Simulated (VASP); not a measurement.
Level of theory: PBE GGA, VASP's PBE PAW potentials (set 64) (plane waves; VASP).

Input for VASP

**INCAR**
```
SYSTEM  =  Ag(100) slab
PREC  =  Normal; ENCUT  =  400; LREAL  =  .False.
LASPH  =  .True.
EDIFF  =  1E-5; NELM  =  100; NELMIN  =  4
ALGO  =  Normal; LMAXMIX  =  4
ISMEAR  =  1; SIGMA  =  0.1
GGA  =  PE
IBRION  =  2; NSW  =  50; ISIF  =  2
EDIFFG  =  -0.03
LWAVE  =  .True.; LCHARG  =  .False.
DIPOL  =  0.5 0.5 0.5
LDIPOL  =  .True.; IDIPOL  =  3
```

### KPOINTS
```
Automatic
0
Gamma
9 9 1
```

File POSCAR:
```
Ag(100) slab
1
    2.9327064093     0.0000000000     0.0000000000
    0.0000000000     2.9327064093    -0.0000000000
   -0.0000000000    -0.0000000000    31.8006716294
Ag
8
Direct
  0.0000000000   0.5000000000   0.2717630000
  0.5000000000   0.0000000000   0.3369740000
  0.0000000000   0.5000000000   0.4021840000
  0.5000000000   0.0000000000   0.4673950000
  0.0000000000   0.5000000000   0.5326050000
  0.5000000000   0.0000000000   0.5978160000
  0.0000000000   0.5000000000   0.6630260000
  0.5000000000   0.0000000000   0.7282370000
```

POTCAR, in this order: Ag (PBE.64 set). Program: vasp_std.

Output of the run:

File OSZICAR:
```
       N       E                     dE             d eps       ncg     rms          rms(c)
DAV:   1     0.506097034915E+03    0.50610E+03   -0.37682E+04  1568   0.124E+03
DAV:   2    -0.628119223863E+01   -0.51238E+03   -0.49357E+03  1684   0.299E+02
DAV:   3    -0.224453609494E+02   -0.16164E+02   -0.15926E+02  1708   0.526E+01
DAV:   4    -0.226901568650E+02   -0.24480E+00   -0.24450E+00  1776   0.643E+00
DAV:   5    -0.226948186860E+02   -0.46618E-02   -0.46613E-02  1744   0.893E-01    0.122E+01
DAV:   6    -0.209920159194E+02    0.17028E+01   -0.65029E+00  1648   0.150E+01    0.807E+00
DAV:   7    -0.209440883433E+02    0.47928E-01   -0.21660E-01  1636   0.436E+00    0.461E+00
DAV:   8    -0.209977723768E+02   -0.53684E-01   -0.90188E-01  1656   0.914E+00    0.968E-01
DAV:   9    -0.209238507875E+02    0.73922E-01   -0.74507E-01  1752   0.849E+00    0.134E-01
DAV:  10    -0.209225379328E+02    0.13129E-02   -0.23950E-02  1648   0.130E+00    0.124E-01
DAV:  11    -0.209226358053E+02   -0.97873E-04   -0.16908E-03  1672   0.256E-01    0.524E-02
DAV:  12    -0.209226017644E+02    0.34041E-04   -0.23345E-04  1684   0.110E-01    0.177E-02
DAV:  13    -0.209226050368E+02   -0.32724E-05   -0.50665E-05  1516   0.433E-02
   1 F= -.20922605E+02 E0= -.20922665E+02  d E =-.209226E+02
       N       E                     dE             d eps       ncg     rms          rms(c)
DAV:   1    -0.209243830535E+02   -0.17813E-02   -0.90947E-01  1572   0.376E+00    0.576E-02
DAV:   2    -0.209249196356E+02   -0.53658E-03   -0.53137E-03  1608   0.457E-01    0.493E-02
DAV:   3    -0.209249299365E+02   -0.10301E-04   -0.19209E-04  1644   0.123E-01    0.270E-02
DAV:   4    -0.209249620923E+02   -0.32156E-04   -0.18085E-04  1268   0.133E-01    0.211E-02
DAV:   5    -0.209249828763E+02   -0.20784E-04   -0.11943E-04  1020   0.109E-01    0.322E-03
DAV:   6    -0.209250003658E+02   -0.17489E-04   -0.13049E-05   996   0.276E-02    0.384E-03
DAV:   7    -0.209250240401E+02   -0.23674E-04   -0.25019E-06   940   0.589E-03    0.231E-03
DAV:   8    -0.209250469216E+02   -0.22882E-04   -0.23017E-06   964   0.103E-02    0.243E-03
DAV:   9    -0.209250671302E+02   -0.20209E-04   -0.13967E-06   944   0.437E-03    0.739E-04
DAV:  10    -0.209250749770E+02   -0.78468E-05   -0.10969E-06   952   0.367E-03
   2 F= -.20925075E+02 E0= -.20925193E+02  d E =-.246994E-02
       N       E                     dE             d eps       ncg     rms          rms(c)
DAV:   1    -0.209257807920E+02   -0.71366E-03   -0.29975E-01  1576   0.216E+00    0.333E-02
DAV:   2    -0.209259509108E+02   -0.17012E-03   -0.17599E-03  1624   0.264E-01    0.283E-02
DAV:   3    -0.209259492127E+02    0.16981E-05   -0.71818E-05  1452   0.762E-02    0.156E-02
DAV:   4    -0.209259499521E+02   -0.73942E-06   -0.57744E-05   980   0.767E-02
   3 F= -.20925950E+02 E0= -.20926117E+02  d E =-.334492E-02
       N       E                     dE             d eps       ncg     rms          rms(c)
DAV:   1    -0.209261384188E+02   -0.18921E-03   -0.12005E+00  1568   0.432E+00    0.678E-02
DAV:   2    -0.209268137625E+02   -0.67534E-03   -0.71324E-03  1612   0.539E-01    0.612E-02
DAV:   3    -0.209268050054E+02    0.87572E-05   -0.32424E-04  1644   0.166E-01    0.342E-02
DAV:   4    -0.209268037943E+02    0.12111E-05   -0.18618E-04  1504   0.136E-01    0.237E-02
DAV:   5    -0.209267958512E+02    0.79431E-05   -0.13312E-04  1028   0.113E-01    0.335E-03
DAV:   6    -0.209267956150E+02    0.23617E-06   -0.14423E-05   960   0.333E-02
   4 F= -.20926796E+02 E0= -.20927076E+02  d E =-.419058E-02
       N       E                     dE             d eps       ncg     rms          rms(c)
DAV:   1    -0.209267954503E+02    0.40091E-06   -0.37947E-02  1572   0.769E-01    0.124E-02
DAV:   2    -0.209268171611E+02   -0.21711E-04   -0.22592E-04  1604   0.927E-02    0.933E-03
DAV:   3    -0.209268172546E+02   -0.93532E-07   -0.72263E-06   876   0.234E-02    0.479E-03
DAV:   4    -0.209268176368E+02   -0.38217E-06   -0.81546E-06   876   0.290E-02
   5 F= -.20926818E+02 E0= -.20927112E+02  d E =-.421260E-02
       N       E                     dE             d eps       ncg     rms          rms(c)
DAV:   1    -0.209268134810E+02    0.37736E-05   -0.30811E-03  1568   0.220E-01    0.381E-03
DAV:   2    -0.209268150369E+02   -0.15559E-05   -0.16127E-05   840   0.266E-02    0.211E-03
DAV:   3    -0.209268151061E+02   -0.69169E-07   -0.18139E-06   820   0.831E-03    0.115E-03
DAV:   4    -0.209268150942E+02    0.11862E-07   -0.45589E-07   820   0.455E-03
   6 F= -.20926815E+02 E0= -.20927106E+02  d E =-.421006E-02
       N       E                     dE             d eps       ncg     rms          rms(c)
DAV:   1    -0.209269708584E+02   -0.15575E-03   -0.13024E-01  1568   0.143E+00    0.234E-02
DAV:   2    -0.209270429187E+02   -0.72060E-04   -0.73596E-04  1628   0.173E-01    0.184E-02
DAV:   3    -0.209270417131E+02    0.12056E-05   -0.28906E-05   996   0.492E-02    0.997E-03
DAV:   4    -0.209270416649E+02    0.48190E-07   -0.28778E-05   976   0.537E-02
   7 F= -.20927042E+02 E0= -.20927346E+02  d E =-.226571E-03
```

**OUTCAR**
```
------------------------ aborting loop because EDIFF is reached ----------------------------------------
  FORCE on cell =-STRESS in cart. coord.  units (eV):
  Direction    XX          YY          ZZ          XY          YZ          ZX
  --------------------------------------------------------------------------------------
  Total       -1.7368396     -1.7368396     -0.5371976      0.0000000      0.0000000     -0.0000000
  in kB      -10.1741191    -10.1741191     -3.1468148      0.0000000      0.0000000     -0.0000000
  external PRESSURE =      -7.8316843 kB  Pullay stress =       0.0000000 kB
  volume of cell :      273.51
      direct lattice vectors                 reciprocal lattice vectors
     2.932706409  0.000000000  0.000000000     0.340981967  0.000000000  0.000000000
     0.000000000  2.932706409  0.000000000     0.000000000  0.340981967  0.000000000
     0.000000000  0.000000000 31.800671629     0.000000000  0.000000000  0.031445877
 POSITION                                       TOTAL-FORCE (eV/Angst)
 -----------------------------------------------------------------------------------
      0.00000      1.46635      8.65868        -0.000000      0.000000      0.012918
      1.46635      0.00000     10.69865        -0.000000      0.000000      0.006593
      0.00000      1.46635     12.79112         0.000000     -0.000000     -0.019119
      1.46635      0.00000     14.86080        -0.000000      0.000000     -0.002897
      0.00000      1.46635     16.93988         0.000000      0.000000      0.002897
      1.46635      0.00000     19.00955         0.000000      0.000000      0.019119
      2.93271      1.46635     21.10202         0.000000      0.000000     -0.006593
      1.46635      0.00000     23.14199         0.000000      0.000000     -0.012918
 -----------------------------------------------------------------------------------
    total drift:                                0.000000      0.000000     -0.000000
  FREE ENERGIE OF THE ION-ELECTRON SYSTEM (eV)
  ---------------------------------------------------
  free  energy   TOTEN  =       -20.9270416649 eV

  energy  without entropy=      -20.9279548505  energy(sigma->0) =      -20.92734606

 reached required accuracy - stopping structural energy minimisation
```
(Selected blocks of OUTCAR.)

CONTCAR:
```
Ag(100) slab
   1.00000000000000
     2.9327064093000001    0.0000000000000000    0.0000000000000000
     0.0000000000000000    2.9327064093000001    0.0000000000000000
     0.0000000000000000    0.0000000000000000   31.8006716294000000
  Ag
     8
Direct
     0.0000000000000000    0.5000000000000000    0.2722797374530487
     0.5000000000000000    0.0000000000000000    0.3364285189157886
     0.0000000000000000    0.5000000000000000    0.4022280342600070
     0.5000000000000000    0.0000000000000000    0.4673107277401266
     0.0000000000000000    0.5000000000000000    0.5326892722598734
     0.5000000000000000    0.0000000000000000    0.5977719657399930
     1.0000000000000000    0.5000000000000000    0.6635714810842114
     0.5000000000000000    0.0000000000000000    0.7277202625469513
```

The cell is a thin slab with vacuum, built from Ag (fcc): (100) face.
